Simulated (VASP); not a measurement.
Input for VASP

File POSCAR:
```
MnSb
1
    2.0650000000    -3.5766850000     0.0000000000
    2.0650000000     3.5766850000     0.0000000000
    0.0000000000     0.0000000000     5.7900000000
Mn Sb
2 2
Direct
  0.0000000000   0.0000000000   0.5000000000
  0.0000000000   0.0000000000   0.0000000000
  0.3333330000   0.6666670000   0.2500000000
  0.6666670000   0.3333330000   0.7500000000
```

### INCAR
```
SYSTEM = MnSb
PREC = Accurate
ENCUT = 400
EDIFF = 1E-6
NELM = 100
ALGO = Normal
LREAL = .FALSE.
LASPH = .TRUE.
ISMEAR = 1
SIGMA = 0.1
GGA = PE
LMAXMIX = 4
ISPIN = 2
MAGMOM = 3.6 3.6 0.0 0.0
LORBIT = 10
LWAVE = .FALSE.
LCHARG = .FALSE.
ISIF = 2
```

**KPOINTS**
```
k-points along high-symmetry lines
5
Line-mode
Reciprocal
  0.000000   0.000000   0.000000 ! GAMMA
 -0.000000   0.500000   0.000000 ! M

 -0.000000   0.500000   0.000000 ! M
 -0.333333   0.666667   0.000000 ! K

 -0.333333   0.666667   0.000000 ! K
  0.000000   0.000000   0.000000 ! GAMMA

  0.000000   0.000000   0.000000 ! GAMMA
  0.000000   0.000000   0.500000 ! A

  0.000000   0.000000   0.500000 ! A
 -0.000000   0.500000   0.500000 ! L

 -0.000000   0.500000   0.500000 ! L
 -0.333333   0.666667   0.500000 ! H

 -0.333333   0.666667   0.500000 ! H
  0.000000   0.000000   0.500000 ! A

 -0.000000   0.500000   0.500000 ! L
 -0.000000   0.500000   0.000000 ! M

 -0.333333   0.666667   0.500000 ! H
 -0.333333   0.666667   0.000000 ! K
```

POTCAR, in this order: Mn_pv Sb (PBE.64 set). Program: vasp_std.

The resulting files:

**standard output**
```
 POSCAR found type information on POSCAR MnSb
 POSCAR found :  2 types and       4 ions
 Reading from existing POTCAR
 Reading from existing POTCAR
 LDA part: xc-table for (Slater+PW92), standard interpolation
 POSCAR, INCAR and KPOINTS ok, starting setup
 WAVECAR not read
 entering main loop
       N       E                     dE             d eps       ncg     rms          rms(c)
DAV:   1     0.269546498763E+03    0.26955E+03   -0.16883E+04  5456   0.113E+03
DAV:   2    -0.126816117714E+02   -0.28223E+03   -0.27218E+03  4864   0.339E+02
DAV:   3    -0.272207979979E+02   -0.14539E+02   -0.14025E+02  5552   0.844E+01
DAV:   4    -0.275311725664E+02   -0.31037E+00   -0.30899E+00  5202   0.119E+01
DAV:   5    -0.275373756809E+02   -0.62031E-02   -0.62016E-02  5388   0.199E+00    0.142E+01
DAV:   6    -0.294592615854E+02   -0.19219E+01   -0.31756E+01  4988   0.532E+01    0.214E+01
DAV:   7    -0.257062150738E+02    0.37530E+01   -0.13192E+01  4868   0.376E+01    0.533E+00
DAV:   8    -0.258342349623E+02   -0.12802E+00   -0.68470E-01  4964   0.441E+00    0.277E+00
DAV:   9    -0.258381845541E+02   -0.39496E-02   -0.12742E-01  5116   0.279E+00    0.135E+00
DAV:  10    -0.258424575905E+02   -0.42730E-02   -0.11256E-02  4924   0.627E-01    0.772E-01
DAV:  11    -0.258438840512E+02   -0.14265E-02   -0.29281E-03  5174   0.426E-01    0.325E-01
DAV:  12    -0.258441195754E+02   -0.23552E-03   -0.86543E-04  5508   0.246E-01    0.139E-01
DAV:  13    -0.258441150113E+02    0.45641E-05   -0.13623E-04  5198   0.816E-02    0.849E-02
DAV:  14    -0.258441498064E+02   -0.34795E-04   -0.67487E-05  5260   0.701E-02    0.230E-02
DAV:  15    -0.258441486662E+02    0.11402E-05   -0.69985E-06  4542   0.187E-02    0.134E-02
DAV:  16    -0.258441493089E+02   -0.64271E-06   -0.70662E-07  2468   0.778E-03
   1 F= -.25844149E+02 E0= -.25844335E+02  d E =0.556302E-03  mag=     6.6971
```

OUTCAR:
```
------------------------ aborting loop because EDIFF is reached ----------------------------------------
  FORCE on cell =-STRESS in cart. coord.  units (eV):
  Direction    XX          YY          ZZ          XY          YZ          ZX
  --------------------------------------------------------------------------------------
  Total       -1.8596814     -1.8596814     -1.1543422      0.0000000      0.0000000      0.0000000
  in kB      -34.8369249    -34.8369265    -21.6239898      0.0000000      0.0000000      0.0000000
  external PRESSURE =     -30.4326137 kB  Pullay stress =       0.0000000 kB
  volume of cell :       85.53
      direct lattice vectors                 reciprocal lattice vectors
     2.065000000 -3.576685000  0.000000000     0.242130751 -0.139794251  0.000000000
     2.065000000  3.576685000  0.000000000     0.242130751  0.139794251  0.000000000
     0.000000000  0.000000000  5.790000000     0.000000000  0.000000000  0.172711572
 POSITION                                       TOTAL-FORCE (eV/Angst)
 -----------------------------------------------------------------------------------
      0.00000      0.00000      2.89500         0.000000     -0.000000     -0.000000
      0.00000      0.00000      0.00000         0.000000     -0.000000     -0.000000
      2.06500      1.19223      1.44750         0.000000     -0.000000      0.000000
      2.06500     -1.19223      4.34250        -0.000000      0.000000      0.000000
 -----------------------------------------------------------------------------------
    total drift:                                0.000000      0.000000      0.000000
  FREE ENERGIE OF THE ION-ELECTRON SYSTEM (eV)
  ---------------------------------------------------
  free  energy   TOTEN  =       -25.8441493089 eV

  energy  without entropy=      -25.8447056112  energy(sigma->0) =      -25.84433474

 total charge

# of ion       s       p       d       tot
------------------------------------------
    1        0.268   6.197   5.081  11.546
    2        0.268   6.197   5.081  11.546
    3        1.142   1.260   0.044   2.446
    4        1.142   1.260   0.044   2.446
--------------------------------------------------
tot          2.820  14.914  10.250  27.984

 magnetization (x)

# of ion       s       p       d       tot
------------------------------------------
    1        0.038   0.027   3.268   3.332
    2        0.038   0.027   3.268   3.332
    3        0.019  -0.130   0.006  -0.104
    4        0.019  -0.130   0.006  -0.104
--------------------------------------------------
tot          0.114  -0.205   6.548   6.456
```
(Selected blocks of OUTCAR.)

**Question.** Read input and log: which fault does this run have?
A. a line-mode KPOINTS file was used for a self-consistent run
B. LEPSILON was set with a meta-GGA
C. ICHARG = 11 asks for a fixed density, but there is no CHGCAR
D. POTCAR lists the elements in another order than POSCAR

**Answer.** A, a line-mode KPOINTS file was used for a self-consistent run. The run ends without an error. Against the sound run, the energy per atom (σ→0) increases by 0.122 eV/atom; the pressure rises by 0.63 GPa; the cell moment goes up by 0.12 μB.

To mend it, correct KPOINTS.
### KPOINTS
```
Automatic mesh
0
Gamma
7 7 4
0 0 0
```
The mended run (PBE GGA, plane waves, VASP's PBE PAW potentials (set 64)) converges, and its OSZICAR ends with
```
   1 F= -.26333063E+02 E0= -.26332685E+02  d E =-.113514E-02  mag=     6.5796
```

The compound is MnSb in the NiAs type structure. The cell was not relaxed at this level.
